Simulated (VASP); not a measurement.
These are PBEsol GGA, VASP's PBE PAW potentials (set 64) (plane waves; VASP) values and carry that method's errors.

A VASP calculation is set up with these files.

### POSCAR
```
CdHg3Se4
24.5031820
  0.0000000000   0.1250786710   0.1250786710
  0.1250786710   0.0000000000   0.1250786710
  0.5000000087   0.5000000087   0.0003146754
Hg Se Cd
3 4 1
direct
  0.0012175898   0.0012175898   0.9990868077
  0.9996974116   0.9996974116   0.2502269413
  0.9991269478   0.9991269478   0.5006547891
  0.2503515277   0.2503515277   0.0622363542
  0.2495552905   0.2495552905   0.3128335322
  0.2486171889   0.2486171889   0.5635371083
  0.2522300442   0.2522300442   0.8108274667
  0.9992039995   0.9992039995   0.7505970004
```

File KPOINTS:
```
k-points along high-symmetry lines
12
Line-mode
Reciprocal
  0.000000   0.000000   0.000000 ! GAMMA
  0.000000   0.000000  -0.500000 ! T

  0.000000   0.000000  -0.500000 ! T
 -0.328125   0.328125  -0.500000 ! H_2

 -0.343750   0.328125  -0.187500 ! H_0
  0.000000   0.500000   0.500000 ! L

  0.000000   0.500000   0.500000 ! L
  0.000000   0.000000   0.000000 ! GAMMA

  0.000000   0.000000   0.000000 ! GAMMA
 -0.335937   0.335937   0.000000 ! S_0

 -0.335937   0.328125  -0.343750 ! S_2
 -0.500000   0.000000  -1.000000 ! F

 -0.500000   0.000000  -1.000000 ! F
  0.000000   0.000000   0.000000 ! GAMMA
```

**INCAR**
```
ALGO = Normal
EDIFF = 1E-7
ENCUT = 400
GGA = PS
ICHARG = 11
ISMEAR = 0
LASPH = .True.
LCHARG = .False.
LMAXMIX = 6
LORBIT = 11
LREAL = .False.
LWAVE = .False.
NELM = 100
PREC = Accurate
SIGMA = 0.05
SYSTEM = CdHg3Se4
```

POTCAR, in this order: Hg Se Cd (PBE.64 set). Program: vasp_std. Read from the step before: CHGCAR.

What VASP printed:

### OSZICAR
```
       N       E                     dE             d eps       ncg     rms          rms(c)
DAV:   1     0.457827335668E+03    0.45783E+03   -0.29592E+04  7232   0.122E+03
DAV:   2     0.111471735779E+02   -0.44668E+03   -0.43794E+03  8138   0.325E+02
DAV:   3    -0.161753847597E+02   -0.27323E+02   -0.27100E+02  8430   0.769E+01
DAV:   4    -0.165306715963E+02   -0.35529E+00   -0.35380E+00  8072   0.814E+00
DAV:   5    -0.165355720139E+02   -0.49004E-02   -0.48979E-02  8352   0.819E-01
DAV:   6    -0.165356764295E+02   -0.10442E-03   -0.10439E-03  8056   0.106E-01
DAV:   7    -0.165356806310E+02   -0.42015E-05   -0.42008E-05  8397   0.156E-02
DAV:   8    -0.165356808281E+02   -0.19709E-06   -0.19712E-06  6285   0.261E-03
DAV:   9    -0.165356808402E+02   -0.12115E-07   -0.12194E-07  5280   0.578E-04
   1 F= -.16535681E+02 E0= -.16532268E+02  d E =-.682576E-02
```

OUTCAR:
```
 val. band max:        1.2448336738   @ k =   0.0000   0.0000   0.0000

 cond. band min:       1.2642546553   @ k =   0.0000   0.0000  -0.0909



 k-point     1 :       0.0000    0.0000    0.0000
  band No.  band energies     occupation
      1     -11.9485      2.00000
      2     -11.7459      2.00000
      3     -11.6719      2.00000
      4     -11.4550      2.00000
      5      -6.9636      2.00000
      6      -6.9636      2.00000
      7      -6.8059      2.00000
      8      -6.6523      2.00000
      9      -6.6523      2.00000
     10      -5.6691      2.00000
     11      -5.6691      2.00000
     12      -5.6422      2.00000
     13      -5.5955      2.00000
     14      -5.5955      2.00000
     15      -5.5461      2.00000
     16      -5.5461      2.00000
     17      -5.4988      2.00000
     18      -4.9971      2.00000
     19      -4.9971      2.00000
     20      -4.9885      2.00000
     21      -4.9885      2.00000
     22      -4.9648      2.00000
     23      -4.9648      2.00000
     24      -4.8747      2.00000
     25      -3.9488      2.00000
     26      -2.1127      2.00000
     27      -1.6853      2.00000
     28       0.2521      2.00000
     29       0.2522      2.00000
     30       0.4990      2.00000
     31       0.6502      2.00000
     32       0.6502      2.00000
     33       0.8302      2.00000
     34       0.8302      2.00000
     35       1.2118      1.85365
     36       1.2448      1.39501
     37       1.2448      1.39483
     38       2.3218      0.00000
     39       2.3385      0.00000
     40       2.8948      0.00000
     41       6.5468      0.00000
     42       6.6923      0.00000
     43       6.7635      0.00000

 k-point     2 :       0.0000    0.0000   -0.0455
  band No.  band energies     occupation
      1     -11.9481      2.00000
      2     -11.7484      2.00000
      3     -11.6694      2.00000
      4     -11.4554      2.00000
      5      -6.9636      2.00000
      6      -6.9636      2.00000
...
```

The printed band edges don't mean a gap: they sort states by their smeared occupation. With 72 electrons the 36th band would be the last one filled, but bands 36 and 37 are degenerate at Γ, so this run gives a metal with no gap.

The density is held fixed in this step, so its total energy and stress have no physical meaning. Unless said otherwise, spin-orbit coupling is left out, though it shifts the bands of the heavy elements here.

The structure was generated: CdHg3Se4 was put into an ordered model structure (R3m), which need not be its known phase. It was relaxed first.
